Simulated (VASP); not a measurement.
All values below come from r2SCAN meta-GGA, VASP's PBE PAW potentials (set 64) (plane waves; VASP).

Input for VASP

INCAR:
```
# general
SYSTEM  = SnSe
PREC    = Accurate
ENCUT   = 400   # plane-wave cut-off (eV)
LREAL   = .False.   # projection in real space or not
LASPH   = .True.
NBANDS  = 42

# electronic loop
EDIFF   = 1E-7   # SCF stop (eV)
NELM    = 100   # most electronic steps
ALGO    = Normal
LMAXMIX = 4
LMIXTAU = .True.

# smearing
ISMEAR  = 0
SIGMA   = 0.01

# functional
METAGGA = R2SCAN

# output
LWAVE   = .False.
LCHARG  = .False.
NEDOS   = 1001

# other
LOPTICS = .True.
LPEAD   = .True.
CSHIFT  = 0.1
```

KPOINTS:
```
Automatic mesh
0
Gamma
17 17 17
0 0 0
```

POSCAR:
```
SnSe
1
    0.0000000000     3.0072050021     3.0072050021
    3.0072050021    -0.0000000000     3.0072050021
    3.0072050021     3.0072050021     0.0000000000
Sn Se
1 1
Direct
  1.0000000000   1.0000000000   0.0000000000
  0.5000000000   0.5000000000   0.5000000000
```

POTCAR, in this order: Sn_d Se (PBE.64 set). Program: vasp_std.

What VASP printed:

File OUTCAR:
```
 ion  position               nearest neighbor table
   1  0.000  0.000  0.000-   2 3.01   2 3.01   2 3.01   2 3.01   2 3.01   2 3.01
   2  0.500  0.500  0.500-   1 3.01   1 3.01   1 3.01   1 3.01   1 3.01   1 3.01
  LATTYP: Found a face centered cubic cell.
 ALAT       =     6.0144100042
 Subroutine PRICEL returns:
 Original cell was already a primitive cell.
 Subroutine GETGRP returns: Found 48 space group operations
The static configuration has the point symmetry O_h .
The dynamic configuration has the point symmetry O_h .
 Subroutine INISYM returns: Found 48 space group operations
 Subroutine IBZKPT returns following result:
 Found    165 irreducible k-points:

 Following reciprocal coordinates:
            Coordinates               Weight
  0.000000  0.000000  0.000000      1.000000
  0.058824  0.000000  0.000000      8.000000
  0.117647  0.000000  0.000000      8.000000
  0.176471  0.000000  0.000000      8.000000
  0.235294  0.000000  0.000000      8.000000
  0.294118  0.000000  0.000000      8.000000
  0.352941  0.000000  0.000000      8.000000
  0.411765  0.000000  0.000000      8.000000
  0.470588  0.000000  0.000000      8.000000
  0.058824  0.058824  0.000000      6.000000
  0.117647  0.058824  0.000000     24.000000
  0.176471  0.058824  0.000000     24.000000
  0.235294  0.058824  0.000000     24.000000
  0.294118  0.058824  0.000000     24.000000
  0.352941  0.058824  0.000000     24.000000
  0.411765  0.058824  0.000000     24.000000
  0.470588  0.058824  0.000000     24.000000
 -0.470588  0.058824  0.000000     24.000000
 -0.411765  0.058824  0.000000     24.000000
 -0.352941  0.058824  0.000000     24.000000
 -0.294118  0.058824  0.000000     24.000000
 -0.235294  0.058824  0.000000     24.000000
 -0.176471  0.058824  0.000000     24.000000
 -0.117647  0.058824  0.000000     24.000000
 -0.058824  0.058824  0.000000     12.000000
  0.117647  0.117647  0.000000      6.000000
  0.176471  0.117647  0.000000     24.000000
  0.235294  0.117647  0.000000     24.000000
  0.294118  0.117647  0.000000     24.000000
  0.352941  0.117647  0.000000     24.000000
  0.411765  0.117647  0.000000     24.000000
  0.470588  0.117647  0.000000     24.000000
 -0.470588  0.117647  0.000000     24.000000
 -0.411765  0.117647  0.000000     24.000000
 -0.352941  0.117647  0.000000     24.000000
 -0.294118  0.117647  0.000000     24.000000
 -0.235294  0.117647  0.000000     24.000000
 -0.176471  0.117647  0.000000     24.000000
 -0.117647  0.117647  0.000000     12.000000
  0.176471  0.176471  0.000000      6.000000
 Subroutine IBZKPT_HF returns following result:
   k-points           NKPTS =    165   k-points in BZ     NKDIM =    165   number of bands    NBANDS=     42
   number of dos      NEDOS =   1001   number of ions     NIONS =      2
   total plane-waves  NPLWV =  21952
   dimension x,y,z NGX =    28 NGY =   28 NGZ =   28
   dimension x,y,z NGXF=    56 NGYF=   56 NGZF=   56
   ions per type =               1   1
   PREC   = accura    normal or accurate (medium, high low for compatibility)
   ISTART =      0    job   : 0-new  1-cont  2-samecut
   ICHARG =      2    charge: 1-file 2-atom 10-const
   ISPIN  =      1    spin polarized calculation?
   LNONCOLLINEAR =      F non collinear calculations
   LSORBIT =      F    spin-orbit coupling
   INIWAV =      1    electr: 0-lowe 1-rand  2-diag
   ENCUT  =  400.0 eV  29.40 Ry    5.42 a.u.   6.94  6.94  6.94*2*pi/ulx,y,z
   NELM   =    100;   NELMIN=  2; NELMDL= -5     # of ELM steps
   EDIFF  = 0.1E-06   stopping-criterion for ELM
   LREAL  =      F    real-space projection
   NLSPLINE    = F    spline interpolate recip. space projectors
...
```

### OSZICAR
```
       N       E                     dE             d eps       ncg     rms          rms(c)
DAV:   1     0.128487591478E+03    0.12849E+03   -0.59575E+03 17520   0.508E+02
DAV:   2    -0.217150534395E+02   -0.15020E+03   -0.13666E+03 15008   0.222E+02
DAV:   3    -0.427383455487E+02   -0.21023E+02   -0.20727E+02 16702   0.511E+01
DAV:   4    -0.433237304654E+02   -0.58538E+00   -0.58489E+00 16460   0.876E+00
DAV:   5    -0.433306626062E+02   -0.69321E-02   -0.69312E-02 18374   0.976E-01    0.360E+00
DAV:   6    -0.397996356569E+02    0.35310E+01   -0.68699E-01 16296   0.598E+00    0.244E+00
DAV:   7    -0.397202368956E+02    0.79399E-01   -0.35002E-01 14448   0.293E+00    0.102E+00
DAV:   8    -0.398194812143E+02   -0.99244E-01   -0.33544E-01 14086   0.204E+00    0.527E-01
DAV:   9    -0.398527595427E+02   -0.33278E-01   -0.23563E-02 15998   0.514E-01    0.412E-01
DAV:  10    -0.398683204539E+02   -0.15561E-01   -0.33586E-02 14300   0.639E-01    0.135E-01
DAV:  11    -0.398677699921E+02    0.55046E-03   -0.41789E-03 14970   0.236E-01    0.834E-02
DAV:  12    -0.398691208323E+02   -0.13508E-02   -0.28144E-03 14128   0.200E-01    0.348E-02
DAV:  13    -0.398690667342E+02    0.54098E-04   -0.20989E-04 16234   0.616E-02    0.231E-02
DAV:  14    -0.398696587020E+02   -0.59197E-03   -0.18811E-04 14292   0.516E-02    0.107E-02
DAV:  15    -0.398697800644E+02   -0.12136E-03   -0.62023E-05 14998   0.343E-02    0.262E-03
DAV:  16    -0.398697749398E+02    0.51246E-05   -0.13483E-05 14912   0.183E-02    0.172E-03
DAV:  17    -0.398697858757E+02   -0.10936E-04   -0.22571E-06 14928   0.758E-03    0.170E-03
DAV:  18    -0.398697850942E+02    0.78145E-06   -0.28037E-08 15852   0.708E-04    0.148E-03
DAV:  19    -0.398697847886E+02    0.30557E-06   -0.62019E-09  8904   0.295E-04    0.194E-03
DAV:  20    -0.398697857786E+02   -0.98996E-06   -0.10200E-07 13052   0.132E-03    0.994E-04
DAV:  21    -0.398697860642E+02   -0.28561E-06   -0.69795E-09  7754   0.411E-04    0.325E-04
DAV:  22    -0.398697858540E+02    0.21020E-06   -0.25218E-09  7432   0.213E-04    0.138E-04
DAV:  23    -0.398697859895E+02   -0.13546E-06   -0.58069E-10  7378   0.117E-04    0.926E-05
DAV:  24    -0.398697859724E+02    0.17099E-07   -0.77392E-11  7346   0.362E-05
   1 F= -.39869786E+02 E0= -.39869786E+02  d E =-.432369E-38
 imaginary and real dielectric function
```

### OUTCAR
```
------------------------ aborting loop because EDIFF is reached ----------------------------------------
  FORCE on cell =-STRESS in cart. coord.  units (eV):
  Direction    XX          YY          ZZ          XY          YZ          ZX
  --------------------------------------------------------------------------------------
  Total        0.0494607      0.0494607      0.0494607      0.0000000      0.0000000     -0.0000000
  in kB        1.4569739      1.4569739      1.4569739      0.0000000      0.0000000     -0.0000000
  external PRESSURE =       1.4569739 kB  Pullay stress =       0.0000000 kB
  volume of cell :       54.39
      direct lattice vectors                 reciprocal lattice vectors
     0.000000000  3.007205002  3.007205002    -0.166267348  0.166267348  0.166267348
     3.007205002  0.000000000  3.007205002     0.166267348 -0.166267348  0.166267348
     3.007205002  3.007205002  0.000000000     0.166267348  0.166267348 -0.166267348
 POSITION                                       TOTAL-FORCE (eV/Angst)
 -----------------------------------------------------------------------------------
      0.00000      0.00000      0.00000         0.000000     -0.000000     -0.000000
      3.00721      3.00721      3.00721         0.000000      0.000000      0.000000
 -----------------------------------------------------------------------------------
    total drift:                               -0.000000      0.000000      0.000000
  FREE ENERGIE OF THE ION-ELECTRON SYSTEM (eV)
  ---------------------------------------------------
  free  energy   TOTEN  =       -39.8697859724 eV

  energy  without entropy=      -39.8697859724  energy(sigma->0) =      -39.86978597

 plasma frequency squared (from intraband transitions) (eV^2)
  --------------------------------------------------------------------------------------
       0.000       0.000       0.000
       0.000       0.000       0.000
       0.000       0.000       0.000

 plasma frequency squared (from interband transitions, int dw w eps(2)(w)) (eV^2)
  --------------------------------------------------------------------------------------
     612.825       0.000      -0.000       0.000      -0.000      -0.000
      -0.000      -0.000     612.825       0.000      -0.000       0.000
      -0.000       0.000      -0.000      -0.000     612.825       0.000
```
(Selected blocks of OUTCAR.)

The dielectric response isn't converged in the k-mesh: with so small a gap it comes out far too large, and the interband plasma frequency printed above is not to be trusted either.

The structure comes from a computed database's SnSe entry (Fm-3m); how it stands against other phases isn't given here. It was relaxed first.
